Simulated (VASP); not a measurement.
# ZrAs in VASP: notebook

ZrAs is run at these levels: PBE; tasks: relaxation of cell and atoms, relaxation of shape and atoms at fixed volume, single point.

All numbers are computed with VASP 6.6.1; they aren't measurements. Logs are shortened: lines on timing, memory, paths and dates and some standing lists are left out, and cuts for length are marked.

**1. The cell of the first run**

It takes space group P-6m2 (No. 187, hexagonal). Conventional cell: a = 3.638 Å, b = 3.638 Å, c = 3.550 Å, α = 90.00°, β = 90.00°, γ = 120.00°. Within 3.7 Å of Zr (site symmetry -6m2) lie 6 As at 2.75 Å and 8 Zr at 3.55 to 3.64 Å. Within 3.7 Å of As (site symmetry -6m2) lie 6 Zr at 2.75 Å and 8 As at 3.55 to 3.64 Å.

**2. Relaxation of cell and atoms, PBE**

Input file INCAR:

```
ALGO = Normal ; EDIFF = 1E-7
EDIFFG = -0.01 ; ENCUT = 500
GGA = PE ; GGA_COMPAT = F
IBRION = 2 ; ISIF = 3
ISMEAR = 0 ; LASPH = T
LCHARG = F ; LREAL = F
LWAVE = F ; NELM = 120
NELMIN = 4 ; NSW = 80
PREC = Accurate ; SIGMA = 0.05
```

Input file KPOINTS:

```
k-points
0
Gamma
  10 10 10
```

Input file POSCAR:

```
ZrAs
1.0
    3.6378297971      0.0000000000      0.0000000000
   -1.8189148985      3.1504530189      0.0000000000
    0.0000000000      0.0000000000      3.5503416488
Zr As
1 1
Direct
    0.0000000000      0.0000000000      0.0000000000
    0.6666666667      0.3333333333      0.5000000000
```

Potentials or basis: VASP PAW PBE potentials, release 64 (Zr_sv, As).

Command:

```bash
$ cat potpaw_PBE.64/Zr_sv/POTCAR potpaw_PBE.64/As/POTCAR > POTCAR
$ mpirun -np 1 vasp_std > vasp.out
```

OUTCAR:

```text
EDIFF = 1E-7
   EDIFFG = -0.01
   ENCUT = 500
   GGA = PE
   IBRION = 2
   ISIF = 3
   ISMEAR = 0
   LASPH = T
   LREAL = F
   NELM = 120
   NELMIN = 4
   NSW = 80
   PREC = Accurate

 ion  position               nearest neighbor table
   1  0.000  0.000  0.000-   2 2.75   2 2.75   2 2.75   2 2.75   2 2.75   2 2.75
   2  0.667  0.333  0.500-   1 2.75   1 2.75   1 2.75   1 2.75   1 2.75   1 2.75

  LATTYP: Found a hexagonal cell.
 ALAT       =     3.6378297971
 C/A-ratio  =     0.9759504559

  Lattice vectors:

 A1 = (   3.6378297971,   0.0000000000,   0.0000000000)
 A2 = (  -1.8189148985,   3.1504530189,   0.0000000000)
 A3 = (   0.0000000000,   0.0000000000,   3.5503416488)

Analysis of symmetry for initial positions (statically):
=====================================================================
 Subroutine PRICEL returns:
 Original cell was already a primitive cell.

 Routine SETGRP: Setting up the symmetry group for a
 hexagonal supercell.

 Subroutine GETGRP returns: Found 12 space group operations
 (whereof 12 operations were pure point group operations)
 out of a pool of 24 trial point group operations.

The static configuration has the point symmetry D_3h.

Analysis of symmetry for dynamics (positions and initial velocities):
=====================================================================
 Subroutine PRICEL returns:
 Original cell was already a primitive cell.

 Routine SETGRP: Setting up the symmetry group for a
 hexagonal supercell.

 Subroutine GETGRP returns: Found 12 space group operations
 (whereof 12 operations were pure point group operations)
 out of a pool of 24 trial point group operations.

The dynamic configuration has the point symmetry D_3h.

 Subroutine INISYM returns: Found 12 space group operations
 (whereof 12 operations are pure point group operations),
 and found     1 'primitive' translations

----------------------------------------------------------------------------------------

                                     Primitive cell

  volume of cell :      40.6898

  direct lattice vectors                    reciprocal lattice vectors
     3.637829797  0.000000000  0.000000000     0.274889166  0.158707334  0.000000000
    -1.818914899  3.150453019  0.000000000     0.000000000  0.317414668  0.000000000
     0.000000000  0.000000000  3.550341649     0.000000000  0.000000000  0.281663034

  length of vectors
     3.637829797  3.637829797  3.550341649     0.317414668  0.317414668  0.281663034

  position of ions in fractional coordinates (direct lattice)
     0.000000000  0.000000000  0.000000000
     0.666666667  0.333333333  0.500000000

  ion indices of the primitive-cell ions
   primitive index   ion index
                 1           1
                 2           2

----------------------------------------------------------------------------------------

 KPOINTS: k-points

Automatic generation of k-mesh.
 Grid dimensions read from file:
 generate k-points for:   10   10   10

 Generating k-lattice:

  Cartesian coordinates                     Fractional coordinates (reciprocal lattice)
     0.027488917  0.015870733  0.000000000     0.100000000 -0.000000000  0.000000000
     0.000000000  0.031741467  0.000000000     0.000000000  0.100000000  0.000000000
     0.000000000  0.000000000  0.028166303     0.000000000  0.000000000  0.100000000

  Length of vectors
     0.031741467  0.031741467  0.028166303

  Shift w.r.t. Gamma in fractional coordinates (k-lattice)
     0.000000000  0.000000000  0.000000000

 Subroutine IBZKPT returns following result:
 ===========================================

 Found     84 irreducible k-points:

 Following reciprocal coordinates:
            Coordinates               Weight
  0.000000  0.000000  0.000000      1.000000
  0.100000  0.000000  0.000000      6.000000
  0.200000  0.000000  0.000000      6.000000
  0.300000  0.000000  0.000000      6.000000
  0.400000  0.000000  0.000000      6.000000
  0.500000  0.000000  0.000000      3.000000
[... 16 lines left out ...]
  0.300000  0.100000  0.100000     24.000000
  0.400000  0.100000  0.100000     24.000000
 [... further k-points ...]
   k-points           NKPTS =     84   k-points in BZ     NKDIM =     84   number of bands    NBANDS=     12
   number of dos      NEDOS =    301   number of ions     NIONS =      2
   total plane-waves  NPLWV =  21952
   dimension x,y,z NGX =    28 NGY =   28 NGZ =   28
   dimension x,y,z NGXF=    56 NGYF=   56 NGZF=   56
   ions per type =               1   1
   NGX,Y,Z   is equivalent  to a cutoff of  12.80, 12.80, 13.11 a.u.
   NGXF,Y,Z  is equivalent  to a cutoff of  25.59, 25.59, 26.22 a.u.
 SYSTEM =  unknown system
   PREC   = accura    normal or accurate (medium, high low for compatibility)
   ISTART =      0    job   : 0-new  1-cont  2-samecut
   ICHARG =      2    charge: 1-file 2-atom 10-const
   ISPIN  =      1    spin polarized calculation?
   LNONCOLLINEAR =      F non collinear calculations
   LSORBIT =      F    spin-orbit coupling
   LASPH  =      T    aspherical Exc in radial PAW
   ENCUT  =  500.0 eV  36.75 Ry    6.06 a.u.   6.63  6.63  6.47*2*pi/ulx,y,z
   NELM   =    120;   NELMIN=  4; NELMDL= -5     # of ELM steps
   EDIFF  = 0.1E-06   stopping-criterion for ELM
   LREAL  =      F    real-space projection
   EDIFFG = -.1E-01   stopping-criterion for IOM
   NSW    =     80    number of steps for IOM
   IBRION =      2    ionic relax: 0-MD 1-quasi-New 2-CG
   NFREE  =      1    steps in history (QN), initial steepest desc. (CG)
   ISIF   =      3    stress and relaxation
   ISYM   =      2    0-nonsym 1-usesym 2-fastsym
   POTIM  = 0.5000    time-step for ionic-motion
   TEBEG  =    0.0;   TEEND  =   0.0 temperature during run
   PSTRESS=    0.0 pullay stress
   NELECT =      17.0000    total number of electrons
   NUPDOWN=      -1.0000    fix difference up-down
   EMIN   =  10.00;   EMAX   =-10.00  energy-range for DOS
   EFERMI =   0.00;   METHOD = LEGACY
   ISMEAR =     0;   SIGMA  =   0.05  broadening in eV -4-tet -1-fermi 0-gaus
   EFERMI_NEDOS =   21; number of points for ismear=-14 and -15
   IALGO  =     38    algorithm
   IMIX   =      4    mixing-type and parameters
     AMIX     =   0.40;   BMIX     =  1.00
     AMIX_MAG =   1.60;   BMIX_MAG =  1.00
  volume/ion in A,a.u.               =      20.34       137.29
  Fermi-wavevector in a.u.,A,eV,Ry     =   1.223853  2.312747 20.379030  1.497816
  Thomas-Fermi vector in A             =   2.358949
   LORBIT       =      0    0 simple, 1 ext, 2 COOP (PROOUT), +10 PAW based schemes
   GGA     = PE    functional components
   LHFCALC =     F    Hartree Fock is set to
   AEXX    =    0.0000 exact exchange contribution
   IVDW    =     0    specifies the selected vdW correction
   LEPSILON=     F    determine dielectric tensor
   LRPA    =     F    only Hartree local field effects (RPA)
 conjugate gradient relaxation of ions
 non-spin polarized calculation
 Gauss-broadening in eV      SIGMA  =   0.05
  energy-cutoff  :      500.00
  volume of cell :       40.69
 maximum number of plane-waves:      1068
 NGX is ok and might be reduce to    28
   NGX = 13   NGY = 13   NGZ = 13

--------------------------------------- Ionic step        1  -------------------------------------------

 number of electron      17.0000000 magnetization

 Free energy of the ion-electron system (eV)
  ---------------------------------------------------
  ext. energy  EPLUGINS =         0.00000000
  ---------------------------------------------------
  free energy    TOTEN  =       -15.18417359 eV

  energy without entropy =      -15.18009272  energy(sigma->0) =      -15.18213315

------------------------ aborting loop because EDIFF is reached ----------------------------------------

  FORCE on cell =-STRESS in cart. coord.  units (eV):
  Direction    XX          YY          ZZ          XY          YZ          ZX
  --------------------------------------------------------------------------------------
  -------------------------------------------------------------------------------------
  Total        0.7310172      0.7310172      0.3777254      0.0000000      0.0000000      0.0000000
  in kB       28.7841004     28.7841004     14.8730921      0.0000000      0.0000000      0.0000000
  external PRESSURE =      24.1470977 kB  Pullay stress =       0.0000000 kB

 VOLUME and BASIS-vectors are now :
 -----------------------------------------------------------------------------
  energy-cutoff  :      500.00
  volume of cell :       40.69
      direct lattice vectors                 reciprocal lattice vectors
     3.637829797  0.000000000  0.000000000     0.274889166  0.158707334  0.000000000
    -1.818914899  3.150453019  0.000000000     0.000000000  0.317414668  0.000000000
     0.000000000  0.000000000  3.550341649     0.000000000  0.000000000  0.281663034
[... 109 lines left out ...]
 POSITION                                       TOTAL-FORCE (eV/Angst)
 -----------------------------------------------------------------------------------
      0.00000      0.00000      0.00000         0.000000     -0.000000     -0.000000
      1.84215      1.06357      1.77182        -0.000000      0.000000      0.000000
 -----------------------------------------------------------------------------------
    total drift:                                0.000000     -0.000000      0.000000

  FREE ENERGIE OF THE ION-ELECTRON SYSTEM (eV)
  ---------------------------------------------------
  free  energy   TOTEN  =       -15.1933385846 eV

  energy  without entropy=      -15.1893423517  energy(sigma->0) =      -15.19134047

--------------------------------------- Ionic step        5  -------------------------------------------

 number of electron      17.0000000 magnetization

 Free energy of the ion-electron system (eV)
  ---------------------------------------------------
  ext. energy  EPLUGINS =         0.00000000
  ---------------------------------------------------
  free energy    TOTEN  =       -15.19339650 eV

  energy without entropy =      -15.18941366  energy(sigma->0) =      -15.19140508

 E-fermi :   7.6348     XC(G=0): -10.8629

 val. band max:        7.6313596203   @ k =   0.2000   0.2000   0.3000
 cond. band min:       7.6419086055   @ k =   0.2000   0.1000   0.3000
 fundamental gap:      0.0105489852
 Fermi energy:         7.6348181218

 k-point     1 :       0.0000    0.0000    0.0000
  band No.  band energies     occupation
      1     -41.3130      2.00000
      2     -19.3023      2.00000
      3     -19.3023      2.00000
      4     -19.1993      2.00000
      5      -4.2996      2.00000
      6       6.0666      2.00000
      7       6.0666      2.00000
      8       6.2183      2.00000
      9       7.7913      0.00001
     10      10.1604      0.00000
     11      10.1604      0.00000
     12      11.3098      0.00000

 k-point     2 :       0.1000    0.0000    0.0000
  band No.  band energies     occupation
      1     -41.3113      2.00000
      2     -19.3251      2.00000
      3     -19.3074      2.00000
      4     -19.1961      2.00000
      5      -4.1789      2.00000
      6       5.5671      2.00000
      7       6.1621      2.00000
      8       6.3918      2.00000
      9       7.4707      2.00000
     10      10.1110      0.00000
     11      10.5959      0.00000
     12      11.2583      0.00000
[... 316 lines left out ...]
 k-point    24 :       0.4000    0.1000    0.1000
  band No.  band energies     occupation
      1     -41.2941      2.00000
      2     -19.5188      2.00000
      3     -19.3651      2.00000
      4     -19.1875      2.00000
      5      -2.7197      2.00000
      6       2.9312      2.00000
      7       5.5771      2.00000
      8       6.1181      2.00000
      9       7.4665      2.00000
     10       9.7460      0.00000
     11      10.6362      0.00000
     12      11.0585      0.00000

 [... further k-points ...]

------------------------ aborting loop because EDIFF is reached ----------------------------------------

  FORCE on cell =-STRESS in cart. coord.  units (eV):
  Direction    XX          YY          ZZ          XY          YZ          ZX
  --------------------------------------------------------------------------------------
  -------------------------------------------------------------------------------------
  Total       -0.0063949     -0.0063949     -0.0088271     -0.0000000      0.0000000     -0.0000000
  in kB       -0.2459188     -0.2459188     -0.3394496     -0.0000000      0.0000000     -0.0000000
  external PRESSURE =      -0.2770958 kB  Pullay stress =       0.0000000 kB

 VOLUME and BASIS-vectors are now :
 -----------------------------------------------------------------------------
  energy-cutoff  :      500.00
  volume of cell :       41.66
      direct lattice vectors                 reciprocal lattice vectors
     3.687054751  0.000000000 -0.000000000     0.271219189  0.156588472  0.000000000
    -1.843527376  3.193083080  0.000000000    -0.000000000  0.313176944  0.000000000
    -0.000000000 -0.000000000  3.538866297     0.000000000  0.000000000  0.282576372

 POSITION                                       TOTAL-FORCE (eV/Angst)
 -----------------------------------------------------------------------------------
      0.00000      0.00000      0.00000         0.000000     -0.000000      0.000000
      1.84353      1.06436      1.76943        -0.000000      0.000000     -0.000000
 -----------------------------------------------------------------------------------
    total drift:                                0.000000     -0.000000      0.000000

  FREE ENERGIE OF THE ION-ELECTRON SYSTEM (eV)
  ---------------------------------------------------
  free  energy   TOTEN  =       -15.1933964988 eV

  energy  without entropy=      -15.1894136635  energy(sigma->0) =      -15.19140508

 reached required accuracy - stopping structural energy minimisation
```

Wall time 5 min (1 thread of AMD EPYC 7R13, shared host); peak memory 0.17 GiB.

What came out:

| Quantity | Value |
| --- | --- |
| Free energy | -15.1934 eV |
| Relaxed volume | 20.83 Å³/atom |
| Relaxed cell | a = 3.687 Å, b = 3.687 Å, c = 3.539 Å, α = 90.00°, β = 90.00°, γ = 120.00° |
| Space group after relaxing (to 0.1 Å) | P-6m2 (No. 187) |
| Energy gained by relaxing | 4.6 meV/atom |
| Ionic steps | 5 |
| Pressure after relaxing | 0.0 GPa |
| Band gap on the k mesh | zero (an odd number of electrons rules out a gap without spin polarisation) |

Step by step:
```
step  energy change (eV)  largest force (eV/Å)  pressure (GPa)  volume (Å³)
   1              0.0000                0.0000            2.41        40.69
   2             -0.0010                0.0000           -2.46        42.52
   3             -0.0074                0.0000           -0.21        41.63
   4             -0.0092                0.0000           -0.06        41.66
   5             -0.0092                0.0000           -0.03        41.66
```

Final structure:
```yaml
crystal:
  lattice:
    - [3.68705, 0.00000, 0.00000]
    - [-1.84353, 3.19308, 0.00000]
    - [0.00000, 0.00000, 3.53887]
  atoms:
    - { symbol: Zr, position: [0.00000, 0.00000, 0.00000] }
    - { symbol: As, position: [0.66667, 0.33333, 0.50000] }
```

Caveat: an odd number of electrons without spin polarisation forces a metal; a magnetic or distorted state may lie lower.

**3. Relaxation of shape and atoms at fixed volume, PBE (20.37 Å³/atom)**

Input file INCAR:

```
SYSTEM = ZrAs
  ALGO = Normal
  EDIFF = 1E-7
  EDIFFG = -0.01
  ENCUT = 500
  GGA = PE
  GGA_COMPAT = .FALSE.
  IBRION = 2
  ISIF = 4
  ISMEAR = 0
  LASPH = .TRUE.
  LCHARG = .FALSE.
  LREAL = .FALSE.
  LWAVE = .FALSE.
  NELM = 120
  NELMIN = 4
  NSW = 60
  PREC = Accurate
  SIGMA = 0.05
```

Input file KPOINTS:

```
k-points
0
G
  10 10 10
  0 0 0
```

Input file POSCAR:

```
ZrAs
1.0
    3.6601001118      0.0000000000      0.0000000000
   -1.8300500559      3.1697396772      0.0000000000
    0.0000000000      0.0000000000      3.5119851837
Zr As
1 1
Direct
    0.0000000000      0.0000000000      0.0000000000
    0.6666666667      0.3333333333      0.5000000000
```

Potentials or basis: VASP PAW PBE potentials, release 64 (Zr_sv, As).

Command:

```bash
$ cat potpaw_PBE.64/Zr_sv/POTCAR potpaw_PBE.64/As/POTCAR > POTCAR
$ mpirun -np 1 vasp_std > vasp.out
```

It took 92 s on 1 thread of AMD EPYC 7R13, shared host; peak memory 0.16 GiB.

The run converged. Its results:

```yaml
Free_energy: -15.1863 eV
Energy_gained_by_relaxing: 0.2 meV/atom
Ionic_steps: 2
Pressure_after_relaxing: 2.5 GPa
Band_gap_on_the_k_mesh: zero (an odd number of electrons rules out a gap without spin polarisation)
```

Stress tensor (GPa, compression positive):
```
2.52 0.00 0.00
0.00 2.52 0.00
0.00 0.00 2.60
```

Step by step:
```csv
step,energy change (eV),largest force (eV/Å),pressure (GPa),volume (Å³)
1,0.0000,0.0000,2.68,40.74
2,-0.0004,0.0000,2.55,40.74
```

Final structure:
```
CELL_PARAMETERS angstrom
3.65364 0.00000 0.00000
-1.82682 3.16415 0.00000
0.00000 0.00000 3.52442
ATOMIC_POSITIONS crystal
Zr 0.00000 0.00000 0.00000
As 0.66667 0.33333 0.50000
```

Levels at points of the mesh, in eV from the Fermi level:
| k point | band 5 | band 6 | band 7 | band 8 | band 9 | band 10 | band 11 | band 12 |
| --- | --- | --- | --- | --- | --- | --- | --- | --- |
| (0.00, 0.00, 0.00) | -12.02 | -1.56 | -1.56 | -1.47 | 0.16 | 2.60 | 2.60 | 3.86 |
| (0.50, 0.00, 0.00) | -10.39 | -5.01 | -1.70 | -1.17 | -0.46 | 2.10 | 3.35 | 3.67 |
| (0.00, 0.00, 0.50) | -10.34 | -5.72 | -0.77 | -0.77 | 0.60 | 0.60 | 3.45 | 3.63 |
| (0.50, 0.00, 0.50) | -10.09 | -4.13 | -3.44 | -2.37 | 0.24 | 3.28 | 4.00 | 4.03 |

Caveat: an odd number of electrons without spin polarisation forces a metal; a magnetic or distorted state may lie lower.

**4. Relaxation of shape and atoms at fixed volume, PBE (21.20 Å³/atom)**

This run uses another cell than the first one, of 21.20 Å³/atom.

Input file INCAR:

```
SYSTEM = ZrAs
PREC = Accurate
ENCUT = 500
EDIFF = 1E-7
ISMEAR = 0
SIGMA = 0.05
LREAL = .FALSE.
LASPH = .TRUE.
NELM = 120
ALGO = Normal
ISIF = 4
LWAVE = .FALSE.
LCHARG = .FALSE.
GGA = PE
IBRION = 2
NSW = 60
EDIFFG = -0.01
GGA_COMPAT = .FALSE.
NELMIN = 4
```

Input file KPOINTS:

```
Automatic mesh
0
G
  10 10 10
  0 0 0
```

Input file POSCAR:

```
ZrAs
1.0
    3.7092348354      0.0000000000      0.0000000000
   -1.8546174177      3.2122915961      0.0000000000
    0.0000000000      0.0000000000      3.5591315503
Zr As
1 1
Direct
    0.0000000000      0.0000000000      0.0000000000
    0.6666666667      0.3333333333      0.5000000000
```

Command:

```bash
$ cat potpaw_PBE.64/Zr_sv/POTCAR potpaw_PBE.64/As/POTCAR > POTCAR
$ mpirun -np 1 vasp_std > vasp.out
```

It took 95 s on 1 thread of AMD EPYC 7R13, shared host; peak memory 0.16 GiB.

The run converged. Its results:

- Free energy: -15.1891 eV
- Energy gained by relaxing: 0.1 meV/atom
- Ionic steps: 2
- Pressure after relaxing: -1.9 GPa
- Band gap on the k mesh: zero (an odd number of electrons rules out a gap without spin polarisation)

Step by step:
| step | energy change (eV) | largest force (eV/Å) | pressure (GPa) | volume (Å³) |
| --- | --- | --- | --- | --- |
| 1 | 0.0000 | 0.0000 | -2.00 | 42.41 |
| 2 | -0.0002 | 0.0000 | -1.92 | 42.41 |

Final structure:
```xyz
2
Lattice="3.7136 0.0000 0.0000 -1.8568 3.2161 0.0000 0.0000 0.0000 3.5507" Properties=species:S:1:pos:R:3 pbc="T T T"
Zr    0.0000    0.0000    0.0000
As    1.8568    1.0720    1.7753
```

Levels at points of the mesh, in eV from the Fermi level:
| k point | band 4 | band 5 | band 6 | band 7 | band 8 | band 9 | band 10 | band 11 | band 12 |
| --- | --- | --- | --- | --- | --- | --- | --- | --- | --- |
| (0.00, 0.00, 0.00) | -26.90 | -11.87 | -1.58 | -1.58 | -1.38 | 0.15 | 2.47 | 2.47 | 3.53 |
| (0.50, 0.00, 0.00) | -26.86 | -10.37 | -4.90 | -1.61 | -1.11 | -0.56 | 2.01 | 3.14 | 3.39 |
| (0.00, 0.00, 0.50) | -26.98 | -10.29 | -5.59 | -0.83 | -0.83 | 0.57 | 0.57 | 3.41 | 3.46 |
| (0.50, 0.00, 0.50) | -27.03 | -10.03 | -4.06 | -3.36 | -2.34 | 0.21 | 3.05 | 3.77 | 3.79 |

Caveat: an odd number of electrons without spin polarisation forces a metal; a magnetic or distorted state may lie lower.

(Continued in part 2 of 2.)
